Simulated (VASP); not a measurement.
Level of theory: LDA (Ceperley-Alder, Perdew-Zunger), VASP's LDA PAW potentials (set 64) (plane waves; VASP).

VASP ran on this input.

**INCAR**
```
ALGO  =  Normal
EDIFF  =  1E-6
EDIFFG  =  -0.01
ENCUT  =  520
IBRION  =  2
ISIF  =  3
ISMEAR  =  0
LASPH  =  .TRUE.
LCHARG  =  .FALSE.
LMAXMIX  =  4
LREAL  =  .FALSE.
LWAVE  =  .FALSE.
NELM  =  100
NSW  =  60
PREC  =  Accurate
SIGMA  =  0.05
SYSTEM  =  TlCl
```

**POSCAR**
```
TlCl
1.0
  3.8400000000   0.0000000000   0.0000000000
  0.0000000000   3.8400000000   0.0000000000
  0.0000000000   0.0000000000   3.8400000000
Tl Cl
1 1
Cart
  0.0000000000   0.0000000000   0.0000000000
  1.9200000000   1.9200000000   1.9200000000
```

KPOINTS:
```
Automatic mesh
0
Gamma
6 6 6
0 0 0
```

POTCAR, in this order: Tl_d Cl (LDA.64 set). Program: vasp_std.

The run wrote:

### OSZICAR
```
       N       E                     dE             d eps       ncg     rms          rms(c)
DAV:   1     0.957654624772E+02    0.95765E+02   -0.10037E+04   592   0.125E+03
DAV:   2    -0.332398050941E+01   -0.99089E+02   -0.95640E+02   704   0.252E+02
DAV:   3    -0.728225118001E+01   -0.39583E+01   -0.39499E+01   626   0.456E+01
DAV:   4    -0.730962575307E+01   -0.27375E-01   -0.27373E-01   674   0.456E+00
DAV:   5    -0.731001798696E+01   -0.39223E-03   -0.39223E-03   668   0.522E-01    0.315E+00
DAV:   6    -0.697233649310E+01    0.33768E+00   -0.70564E-01   638   0.501E+00    0.209E+00
DAV:   7    -0.694396976568E+01    0.28367E-01   -0.10222E-01   596   0.172E+00    0.122E+00
DAV:   8    -0.693792939745E+01    0.60404E-02   -0.16709E-02   614   0.974E-01    0.189E-01
DAV:   9    -0.693767248494E+01    0.25691E-03   -0.15787E-03   614   0.232E-01    0.840E-02
DAV:  10    -0.693770803907E+01   -0.35554E-04   -0.12344E-04   608   0.688E-02    0.216E-02
DAV:  11    -0.693770792004E+01    0.11903E-06   -0.34746E-06   618   0.145E-02
   1 F= -.69377079E+01 E0= -.69377079E+01  d E =-.693771E+01
       N       E                     dE             d eps       ncg     rms          rms(c)
DAV:   1    -0.843016392032E+01   -0.14925E+01   -0.26289E+01   560   0.442E+01    0.692E+00
DAV:   2    -0.714827735985E+01    0.12819E+01   -0.30329E+00   560   0.147E+01    0.203E+00
DAV:   3    -0.700814844884E+01    0.14013E+00   -0.53785E-01   566   0.632E+00    0.134E+00
DAV:   4    -0.700321576970E+01    0.49327E-02   -0.14003E-02   590   0.103E+00    0.546E-01
DAV:   5    -0.700272008554E+01    0.49568E-03   -0.12996E-03   608   0.271E-01    0.140E-01
DAV:   6    -0.700273631853E+01   -0.16233E-04   -0.15890E-04   560   0.908E-02    0.235E-02
DAV:   7    -0.700273369415E+01    0.26244E-05   -0.11374E-05   664   0.265E-02    0.102E-02
DAV:   8    -0.700273342461E+01    0.26954E-06   -0.20285E-06   486   0.115E-02
   2 F= -.70027334E+01 E0= -.70027334E+01  d E =-.650255E-01
       N       E                     dE             d eps       ncg     rms          rms(c)
DAV:   1    -0.716701879650E+01   -0.16429E+00   -0.29776E+00   560   0.153E+01    0.233E+00
DAV:   2    -0.702606035738E+01    0.14096E+00   -0.30844E-01   560   0.463E+00    0.707E-01
DAV:   3    -0.700882518382E+01    0.17235E-01   -0.65071E-02   560   0.221E+00    0.522E-01
DAV:   4    -0.700824975431E+01    0.57543E-03   -0.19208E-03   574   0.369E-01    0.147E-01
DAV:   5    -0.700819588669E+01    0.53868E-04   -0.26597E-04   608   0.116E-01    0.405E-02
DAV:   6    -0.700819589877E+01   -0.12077E-07   -0.25099E-05   572   0.390E-02    0.724E-03
DAV:   7    -0.700819549276E+01    0.40600E-06   -0.15596E-06   418   0.104E-02
   3 F= -.70081955E+01 E0= -.70081955E+01  d E =-.704876E-01
       N       E                     dE             d eps       ncg     rms          rms(c)
DAV:   1    -0.700929243858E+01   -0.10965E-02   -0.20206E-02   560   0.127E+00    0.193E-01
DAV:   2    -0.700834915587E+01    0.94328E-03   -0.20071E-03   560   0.371E-01    0.590E-02
DAV:   3    -0.700822897193E+01    0.12018E-03   -0.44624E-04   560   0.183E-01    0.455E-02
DAV:   4    -0.700822493711E+01    0.40348E-05   -0.13411E-05   582   0.307E-02    0.119E-02
DAV:   5    -0.700822449607E+01    0.44104E-06   -0.21731E-06   388   0.109E-02
   4 F= -.70082245E+01 E0= -.70082245E+01  d E =-.705166E-01
```

File OUTCAR:
```
------------------------ aborting loop because EDIFF is reached ----------------------------------------
  FORCE on cell =-STRESS in cart. coord.  units (eV):
  Direction    XX          YY          ZZ          XY          YZ          ZX
  --------------------------------------------------------------------------------------
  Total        0.0043503      0.0043503      0.0043503      0.0000000      0.0000000     -0.0000000
  in kB        0.1381021      0.1381021      0.1381021      0.0000000      0.0000000     -0.0000000
  external PRESSURE =       0.1381021 kB  Pullay stress =       0.0000000 kB
  volume of cell :       50.47
      direct lattice vectors                 reciprocal lattice vectors
     3.695531002 -0.000000000  0.000000000     0.270597108  0.000000000  0.000000000
     0.000000000  3.695531002 -0.000000000     0.000000000  0.270597108  0.000000000
    -0.000000000 -0.000000000  3.695531002    -0.000000000  0.000000000  0.270597108
  FREE ENERGIE OF THE ION-ELECTRON SYSTEM (eV)
  ---------------------------------------------------
  free  energy   TOTEN  =        -7.0082244961 eV

  energy  without entropy=       -7.0082244961  energy(sigma->0) =       -7.00822450

 reached required accuracy - stopping structural energy minimisation
```
(Selected blocks of OUTCAR.)

### CONTCAR
```
TlCl
   1.00000000000000
     3.6955310019089147   -0.0000000000000000    0.0000000000000000
     0.0000000000000000    3.6955310019089147   -0.0000000000000000
    -0.0000000000000000   -0.0000000000000000    3.6955310019089147
  Tl              Cl
     1     1
Direct
     0.0000000000000000    0.0000000000000000    0.0000000000000000
     0.5000000000000000    0.5000000000000000    0.5000000000000000
```

Energy and stress use the plane-wave basis of the starting cell.

The compound is TlCl in the CsCl type structure. This run relaxes it. Symmetry was kept, so distortions that lower it aren't found.
